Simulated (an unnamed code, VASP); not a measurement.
# TiTe2 in two plane-wave programs, part 2 of 2

Aim: how closely do two programs agree when they are given the same cell, functional and k mesh? The cell is taken from a series of runs on this material, whose earlier steps may have relaxed, scaled, displaced or heated it; both programs get it as it stands.

VASP 6.6.1 and the unnamed code.

So far: Starting point; VASP: zone-centre phonons, PBE, pair 1.

### 3. The unnamed code: zone-centre phonons, PBE, pair 1

Level of this step: the unnamed code beside VASP: Kohn-Sham DFT, plane waves, PBE (unnamed code).

The unnamed code runs on its PAW soft_1 files.

The same cell, functional, mesh and smearing now go to the unnamed code, which takes its cutoff from its data sets.

input.yaml

```yaml
crystal:
  lattice:
    - [3.7539879042, 0.0, 0.0]
    - [-1.8769939521, 3.3810908462, 0.0]
    - [0.0, 0.0, 30.424]
  atoms:
    - { symbol: Ti, position: [0.0, 0.0, 0.328687878] }
    - { symbol: Te, position: [0.3304466737, 0.6608933474, 0.3848623702] }
    - { symbol: Te, position: [0.6695533263, 0.3391066526, 0.2725133858] }
  periodic: [true, true, false]
kpoints:
  mp_grid: { grid: [12, 12, 1] }
hamiltonian:
  xc: pbe
  pseudopotentials: { kind: paw, paw: { folder: soft_1 } }
scf:
  occupations: { method: methfessel_paxton, width: 0.2 }
output:
  eigenvalues: true
phonons:
  method: dfpt
```

Run with:

```
$ dft run input.yaml --threads 8 --pin off --max-ram 16384MiB --backend cpu --events-out ev --progress --plain --runs-dir out
```

Numbers of over 12 decimals in the logs are rounded to 6 here.

The log of the run:

```text
Warning: crystal.symmetry: narrowed to the stabiliser of the run's FFT grids — unitary ops 4 → 2. A phonons.method: dfpt run fills in the rows of the dynamical matrix that it does not solve by its symmetry operations, which is exact only for operations that map its FFT grids onto themselves: filled in by any other, the frequencies could depend on the order in which like atoms are typed, or, by more than the grids' own error, on where the crystal sits among the grids' points. Excluded: 2 operations. The run can therefore solve more perturbations, solve them on more k-points, or both, and cost more. [rest of the remark cut]
Engine: dft, x86_64-unknown-linux-gnu
Pseudopotentials: kind: paw
Pseudopotential: Ti, paw, valence charge 12, recommended cutoff 420 eV (normal), soft_1/Ti.paw
Pseudopotential: Te, paw, valence charge 16, recommended cutoff 420 eV (normal), soft_1/Te.paw
Functional definition: PBE
  parameter kappa = 0.804
  parameter beta = 0.066725
  exchange = pbe_x(kappa = kappa, mu = beta*pi^2/3)
  correlation = pbe_c(beta = beta)
Crystal: 3 atoms, lattice volume = 386.159 Å³
Basis set: ecut = 420 eV, 7585 PW (Γ), exchange–correlation on 54×54×432 points (8 copies of the dense FFT grid, shifted against one another)
Bands: 27, of which v1, the nominal top of the filled ones, is band 22 counted from 1 (21 counted from 0)
Symmetry: 4 space group operations
k-points: 43 of 144 (irreducible under 2 space group operations, time reversal used)
Non-local potential: Ti, projectors of the file, l = 0: 3, l = 1: 2, l = 2: 3, l = 3: 1
Non-local potential: Te, projectors of the file, l = 0: 2, l = 1: 2, l = 2: 2, l = 3: 1
PAW form: soft (Blöchl's): semilocal exchange-correlation on the pseudo side does not see the compensation charge
PAW one-centre angular grid: Ti, 590 points (default); XC on 64 Gauss nodes
PAW one-centre angular grid: Te, 590 points (default); XC on 64 Gauss nodes
Initial density: superposition of atomic densities (neutral atoms: chi_scale 0, normalization atom)
Initial wavefunctions: pseudopotential atomic-orbital guess
Functional: x = pbe(κ = 0.804, μ = 0.219515), c = pbe(β = 0.066725)
iter 1 solved again at ethr=2.73e-3 eV; its pass at ethr=3.10e-3 eV (dr2=1.20e0 eV) is discarded
SCF iter   1: F=—  HF=-16462.092633 eV  |F-HF|=—  |Δ(HF+E_count)|=         —  Δρ=1.40e-2  dr2=1.20e0  ethr=2.73e-3  ⟨swp⟩=1.3  Hψ=9025  notcnv=0
preconditioner: auto → LDOS  [metal: Δε(μ)=0.009 eV  Ē_g=6.147 eV  σ=0.200 eV  W_gap=0.04  n_scr=24 (ndim 8)  ℏωp=7.6 eV  f_vac=0.746  D(μ)=1.13/eV (n_scr^D=6)  β→1.0]
SCF iter   2: F=—  HF=-16462.312771 eV  |F-HF|=—  |Δ(HF+E_count)|=   2.20e-1  S|Δr|=    0.00e0  Δρ=1.03e-2  dr2=2.48e0  ethr=2.73e-3  ⟨swp⟩=4.7  Hψ=3078  notcnv=0
SCF iter   3: F=—  HF=-16461.833800 eV  |F-HF|=—  |Δ(HF+E_count)|=   4.79e-1  S|Δr|=    0.00e0  Δρ=3.36e-3  dr2=1.07e-1  ethr=2.73e-3  ⟨swp⟩=3.9  Hψ=2972  notcnv=0
SCF iter   4: F=—  HF=-16461.827187 eV  |F-HF|=—  |Δ(HF+E_count)|=   6.61e-3  S|Δr|=    0.00e0  Δρ=1.82e-3  dr2=2.07e-2  ethr=2.43e-4  ⟨swp⟩=2.6  Hψ=1703  notcnv=0
SCF iter   5: F=—  HF=-16461.824579 eV  |F-HF|=—  |Δ(HF+E_count)|=   2.61e-3  S|Δr|=    0.00e0  Δρ=4.01e-4  dr2=7.71e-4  ethr=4.71e-5  ⟨swp⟩=2.2  Hψ=1492  notcnv=0
SCF iter   6: F=—  HF=-16461.824508 eV  |F-HF|=—  |Δ(HF+E_count)|=   7.09e-5  S|Δr|=    0.00e0  Δρ=8.15e-5  dr2=3.47e-5  ethr=1.75e-6  ⟨swp⟩=3.4  Hψ=2444  notcnv=0
SCF iter   7: F=—  HF=-16461.824532 eV  |F-HF|=—  |Δ(HF+E_count)|=   2.42e-5  S|Δr|=    0.00e0  Δρ=2.10e-5  dr2=2.25e-6  ethr=7.88e-8  ⟨swp⟩=2.5  Hψ=2199  notcnv=0
SCF iter   8: F=—  HF=-16461.824598 eV  |F-HF|=—  |Δ(HF+E_count)|=   6.55e-5  S|Δr|=    0.00e0  Δρ=4.82e-6  dr2=2.07e-7  ethr=5.12e-9  ⟨swp⟩=3.2  Hψ=2017  notcnv=0
SCF iter   9: F=—  HF=-16461.824598 eV  |F-HF|=—  |Δ(HF+E_count)|=   1.29e-7  S|Δr|=    0.00e0  Δρ=6.47e-7  dr2=5.57e-9  ethr=4.69e-10  ⟨swp⟩=2.1  Hψ=1638  notcnv=0
SCF iter  10: F=—  HF=-16461.824598 eV  |F-HF|=—  |Δ(HF+E_count)|=   1.14e-8  S|Δr|=    0.00e0  Δρ=1.47e-7  dr2=1.71e-10  ethr=1.27e-11  ⟨swp⟩=3.6  Hψ=2415  notcnv=0
SCF iter  11: F=—  HF=-16461.824598 eV  |F-HF|=—  |Δ(HF+E_count)|=   1.32e-9  S|Δr|=    0.00e0  Δρ=4.93e-8  dr2=2.54e-11  ethr=1.00e-12  ⟨swp⟩=2.3  Hψ=1730  notcnv=0
SCF iter  12: F=-16461.824598 eV  HF=-16461.824598 eV  |F-HF|=4.73e-11  |Δ(HF+E_count)|=  2.26e-10  S|Δr|=    0.00e0  Δρ=1.53e-8  dr2=1.11e-12  ethr=1.00e-12  ⟨swp⟩=13.5  Hψ=8246  notcnv=0
SCF 1 converged in 12 iterations: F = -16461.824598 eV  dr2 = 1.11e-12
  greatest PAW one-centre occupation: 0.999 electrons in one spin orbital (limit 2), on the Ti atom at site 0 (counted from 0), in its partial waves of l = 0
DFPT response loops at Γ: preconditioner auto → none (partly filled bands, converged f_vac=0.752); β = 0.50; Broyden in place of MSR1
SCF converged after 12 iterations
Stability not checked: this state was not tested for a lower state beside it, because cold or Methfessel-Paxton smearing, or corrected tetrahedra, fill the levels in a way that the test cannot read (fill_not_monotonic; see scf.lower_state_search)
Free energy (F): -16461.824598 eV
Harris-Foulkes:  -16461.824598 eV  (|F-HF|=4.73e-11)
Internal energy: -16461.827072 eV  (E = F + TS)
E sigma→0 (E₀):  -16461.825216 eV
Entropy (-TS):   0.002474 eV (0.825 meV/atom)
Fermi energy:    -4.907830 eV
--- Per-component energies (eV) ---
  E_band       = -1330.781303
  E_kinetic    = 622.167970
  E_local      = -84650.361970  (includes V_loc(G=0)·N_el)
  E_nonlocal   = 193.086289
  E_hartree    = 41909.628692
  E_xc         = -359.741473
  E_vxc        = -347.516271  (∫ρ·V_xc dr)
  E_paw        = -10385.634767  (= ΣΔE_a)
  E_vpaw       = -967.414784  (= ΣTr[D̂ρ^β])
  E_aug_tail   = 0.000105  (compensation charges beyond the density's cutoff)
  E_ewald      = 36209.028082
  E_smearing   = 0.002474  (= −TS)
  E_closure    = -0.000000  (closes the sum)
  Σ components = -16461.824598   (vs F -16461.824598, Δ=0.00e0)
--- Band table (eV; the first three rows and the last of 43) ---
  k-point 0: bands = [... 18 lower, -6.4080, -6.1355, -4.6270, -4.4949, -4.3528, -4.1384, -3.8201, -1.7550, ... 1 higher]
  k-point 1: bands = [... 18 lower, -6.3938, -5.9217, -5.1623, -4.6948, -4.5051, -3.8925, -3.6800, -2.1815, ... 1 higher]
  k-point 2: bands = [... 18 lower, -6.3653, -6.2408, -5.7367, -5.0253, -4.6165, -3.7247, -3.5361, -2.7363, ... 1 higher]
  k-point 42: bands = [... 18 lower, -7.4883, -7.0989, -7.0599, -6.4721, -4.1548, -3.8700, -3.5934, -2.9999, ... 1 higher]
--- Phonons (Γ-DFPT): 9 representative perturbations + reference, on 43 of 144 k-points (Σ response iterations 42) ---
  ASR residual: 6.039e-5 → 0.000e0 eV/Å²; symmetrization residual: 3.059e-5 eV/Å²
  The last average, over the group as it would stand without the narrowing to the FFT grids, took up to 4.404e-6 eV/Å² of the zone centre's force constants
  ASR residual per site (eV/Å²): 6.04e-5 3.12e-5 2.88e-5
  Γ frequencies (cm⁻¹): 0.00 0.00 0.00 91.69 92.68 130.87 135.20 139.97 248.91
  non-analytic LO–TO correction: not included (Born effective charges unavailable; polar crystals: no LO–TO splitting at Γ)
```

Run time: 27 s. Hardware: 8 threads of AMD EPYC 9B45 (Zen 5), shared host; peak memory 2.1 GiB.

### 4. Side by side

Known differences besides the potentials themselves: the unnamed code cuts the interaction across the vacuum, VASP repeats the sheet without a dipole correction; the data sets hold 44 valence electrons in the unnamed code (on its PAW soft_1 files) and 24 in VASP; the cutoff is 420 eV in the unnamed code and 500 eV in VASP. Total energies have different zeros and are not compared.

Compared:

| quantity | unnamed code | VASP | difference |
| --- | --- | --- | --- |
| optical mode 1 (cm⁻¹) | 91.7 | 91.7 | -0.04 % |
| optical mode 2 (cm⁻¹) | 92.7 | 93.0 | -0.35 % |
| optical mode 3 (cm⁻¹) | 130.9 | 130.8 | +0.03 % |
| optical mode 4 (cm⁻¹) | 135.2 | 135.7 | -0.34 % |
| optical mode 5 (cm⁻¹) | 140.0 | 141.7 | -1.19 % |
| optical mode 6 (cm⁻¹) | 248.9 | 248.8 | +0.04 % |

Modes are paired by rising frequency, not by their patterns, so a pair may set unlike modes beside each other; they are those without the splitting of longitudinal modes. Where the cell holds vacuum, a pressure given here is an average over it and none of the material.

### 5. VASP: zone-centre phonons, PBE, pair 2

Second derivatives magnify differences that forces hide, and they need a tight electronic threshold.

INCAR

```
SYSTEM = TiTe2
PREC = Accurate
ENCUT = 500
EDIFF = 1E-08
NELM = 120
ISMEAR = 1
SIGMA = 0.2
LREAL = .FALSE.
ALGO = Normal
GGA = PE
NBANDS = 18
LASPH = .TRUE.
LORBIT = 11
LWAVE = .FALSE.
LCHARG = .FALSE.
ISIF = 2
IBRION = 8
GGA_COMPAT = .FALSE.
NELMDL = -8
KPAR = 2
```

POSCAR

```
TiTe2
1.0
    3.9416872993      0.0000000000      0.0000000000
   -1.9708436496      3.2510488906      0.0000000000
    0.0000000000      0.0000000000     30.4240000000
Ti Te
1 2
Direct
    0.0000000000      0.0000000000      0.3286878780
    0.3372201310      0.6744402620      0.3845896487
    0.6627798690      0.3255597380      0.2727861073
```

KPOINTS

```
Automatic mesh
0
Gamma
12 12 1
0 0 0
```

The projector-augmented-wave data sets are Ti_sv and Te (PBE family, release 64).

Run with:

```
$ mpirun -np 2 vasp_std
```

The log of the run:

```text
[... set-up lines as in an earlier step ...]
 entering main loop
       N       E                     dE             d eps       ncg     rms          rms(c)
DAV:   1     0.147985880571E+03    0.14799E+03   -0.97653E+03  1892   0.928E+02
DAV:   2     0.138583763355E+01   -0.14660E+03   -0.14359E+03  2032   0.219E+02
DAV:   3    -0.175625712122E+02   -0.18948E+02   -0.18824E+02  2812   0.710E+01
DAV:   4    -0.186407404076E+02   -0.10782E+01   -0.10739E+01  2176   0.169E+01
[...]
DAV:  31    -0.161464290542E+02   -0.48781E-07    0.40610E-10  1192   0.130E-04    0.444E-05
DAV:  32    -0.161464290786E+02   -0.24339E-07    0.51394E-10  1184   0.103E-04    0.283E-05
DAV:  33    -0.161464290835E+02   -0.49026E-08    0.84758E-10   990   0.548E-05
   1 F= -.16146429E+02 E0= -.16147632E+02  d E =0.360763E-02
 Linear response reoptimize wavefunctions to high precision
DAV:   1    -0.161464290861E+02   -0.26571E-08    0.88245E-10  1182   0.204E-05
DAV:   2    -0.161464290861E+02    0.20009E-10    0.89835E-10   972   0.762E-06
 Linear response DOF=           6
 Linear response progress:
[...]
RMM:  14    -0.419956383835E-01   -0.55598E-08   -0.17619E-07  4155   0.100E-04    0.110E-05
RMM:  15    -0.419956546497E-01   -0.16266E-07    0.50060E-08  4160   0.614E-05    0.414E-06
RMM:  16    -0.419956638743E-01   -0.92247E-08   -0.16446E-08  3966   0.418E-05    0.224E-06
 first order change of Fermi-energy  -0.61609E-02
 force on displaced ion       2 direction 2 :  -0.000  -2.707  -0.325
 Linear response progress:
  Degree of freedom:   6/  6
       N       E                     dE             d eps       ncg     rms          rms(c)
RMM:   1    -0.802725124836E-01   -0.80273E-01    0.33718E-02  3723   0.118E+00
RMM:   2    -0.786266084350E-01    0.16459E-02   -0.47197E-03  3342   0.353E-01    0.115E-01
RMM:   3    -0.788332785681E-01   -0.20667E-03   -0.88723E-04  3051   0.207E-01    0.115E-01
RMM:   4    -0.787351281111E-01    0.98150E-04   -0.41296E-04  2939   0.160E-01    0.495E-02
[...]
RMM:  16    -0.787965109734E-01   -0.51745E-07   -0.18547E-07  3853   0.873E-05    0.267E-05
RMM:  17    -0.787965304326E-01   -0.19459E-07   -0.71276E-08  3595   0.733E-05    0.785E-06
RMM:  18    -0.787965332443E-01   -0.28117E-08   -0.21476E-08  3921   0.431E-05    0.112E-05
 first order change of Fermi-energy   0.11800E+00
 force on displaced ion       2 direction 3 :  -0.000  -0.315  -6.201
 Linear response finished
```

Hardware: 2 MPI ranks of Intel Xeon Platinum 8259CL at 2.50GHz (Skylake/Cascade Lake), shared host.

Parts of OUTCAR (step 5):

```text
  Total       -1.6245705     -0.3925101      0.0156597     -0.0000000      0.0037200      0.0000000
  in kB       -6.6761668     -1.6130189      0.0643534     -0.0000000      0.0152873      0.0000000
  external PRESSURE =      -2.7416108 kB  Pullay stress =       0.0000000 kB

 POSITION                                       TOTAL-FORCE (eV/Angst)
 -----------------------------------------------------------------------------------
      0.00000      0.00000     10.00000        -0.000000      0.000000      0.000000
      0.00000      2.19264     11.70076         0.000000      0.001360      0.008279
      1.97084      1.05841      8.29924        -0.000000     -0.001360     -0.008279
 -----------------------------------------------------------------------------------
    total drift:                               -0.000002     -0.000001     -0.000019

[... 1 part as in an earlier step ...]

[... 1 further part left out ...]
```

### 6. The unnamed code: zone-centre phonons, PBE, pair 2

The same cell, functional, mesh and smearing now go to the unnamed code, which takes its cutoff from its data sets.

The cell is taken from a series of runs on this material, whose earlier steps may have relaxed, scaled, displaced or heated it; both programs get it as it stands.

input.yaml, the sections that differ from step 3:

```yaml
crystal:
  lattice:
    - [3.9416872993, 0.0, 0.0]
    - [-1.9708436496, 3.2510488906, 0.0]
    - [0.0, 0.0, 30.424]
  atoms:
    - { symbol: Ti, position: [0.0, 0.0, 0.328687878] }
    - { symbol: Te, position: [0.337220131, 0.674440262, 0.3845896487] }
    - { symbol: Te, position: [0.662779869, 0.325559738, 0.2727861073] }
  periodic: [true, true, false]
# kpoints, hamiltonian, scf, output, phonons: as in step 3
```

Run with:

```
$ dft run input.yaml --threads 8 --pin off --max-ram 16384MiB --backend cpu --events-out ev --progress --plain --runs-dir out
```

The log of the run:

```text
[...]
Crystal: 3 atoms, lattice volume = 389.872 Å³
Basis set: ecut = 420 eV, 7693 PW (Γ), exchange–correlation on 54×54×432 points (8 copies of the dense FFT grid, shifted against one another)
Bands: 27, of which v1, the nominal top of the filled ones, is band 22 counted from 1 (21 counted from 0)
Symmetry: 4 space group operations
[...]
k-point 2: bands = [... 18 lower, -6.6752, -6.0212, -5.6136, -5.4163, -4.5268, -3.7807, -3.7661, -2.6447, ... 1 higher]
  k-point 42: bands = [... 18 lower, -7.6033, -7.1919, -7.0617, -6.4098, -4.1093, -3.8906, -3.8212, -2.9331, ... 1 higher]
[...]
ASR residual: 2.117e-4 → 0.000e0 eV/Å²; symmetrization residual: 8.038e-5 eV/Å²
[...]
ASR residual per site (eV/Å²): 2.12e-4 1.09e-4 1.01e-4
  Γ frequencies (cm⁻¹): 0.00 0.00 0.00 91.43 92.89 130.50 131.37 139.67 245.93
[...]
[key lines of the parts left out:]
SCF converged after 12 iterations
Free energy (F): -16461.810736 eV
Fermi energy:    -4.922729 eV
```

Run time: 28 s. Hardware: 8 threads of AMD EPYC 9B45 (Zen 5), shared host; peak memory 2.1 GiB.

### 7. Side by side

What differs besides the data sets and the points named for the pairs above, as far as they apply: the data sets hold 44 valence electrons in the unnamed code (on its PAW soft_1 files) and 24 in VASP. Total energies have different zeros and are not compared.

The two programs side by side:

| quantity | unnamed code | VASP | difference |
| --- | --- | --- | --- |
| optical mode 1 (cm⁻¹) | 91.4 | 91.3 | +0.10 % |
| optical mode 2 (cm⁻¹) | 92.9 | 92.9 | +0.04 % |
| optical mode 3 (cm⁻¹) | 130.5 | 130.4 | +0.06 % |
| optical mode 4 (cm⁻¹) | 131.4 | 131.7 | -0.24 % |
| optical mode 5 (cm⁻¹) | 139.7 | 144.5 | -3.36 % |
| optical mode 6 (cm⁻¹) | 245.9 | 245.9 | +0.01 % |

Modes are paired by rising frequency, not by their patterns, so a pair may set unlike modes beside each other; they are those without the splitting of longitudinal modes. Where the cell holds vacuum, a pressure given here is an average over it and none of the material.

### 8. Summary of results

- r.m.s. difference of the optical zone-centre modes, each program's sorted by frequency (zone-centre phonons, PBE, pair 1): 0.73 cm⁻¹
- difference in optical mode 5 (zone-centre phonons, PBE, pair 1): -1.2 %
- r.m.s. difference of the optical zone-centre modes, each program's sorted by frequency (zone-centre phonons, PBE, pair 2): 2.0 cm⁻¹
- difference in optical mode 5 (zone-centre phonons, PBE, pair 2): -3.4 %

**Reading.** The r.m.s. difference of the optical zone-centre modes, each program's sorted by frequency is 0.73 cm⁻¹ (zone-centre phonons, PBE, pair 1). The data sets hold unlike numbers of valence electrons (44 in the unnamed code and 24 in VASP), so part of the differences may come from the potentials. Among the rows given in per cent, the largest difference of the zone-centre phonons, PBE, pair 1 pair is in optical mode 5, -1.2 %. Among the rows given in per cent, the largest difference of the zone-centre phonons, PBE, pair 2 pair is in optical mode 5, -3.4 %. How closely two codes agree says nothing of how well the functional describes the real material.

[Lines on the potential files, build, host, timing and source positions are cut from VASP's logs without a mark.]

[Logs are printed without paths, hosts, clocks, repeated set-up lines and the standing remarks that a program may print on its own settings, such as how far it seeks lower states.]

[Hosts, paths, dates, database ids (printed as entryN), source tags and the programs' standing remarks are cut or masked in the printed files.]

[VASP runs that did not converge can be left out without a line of their own.]
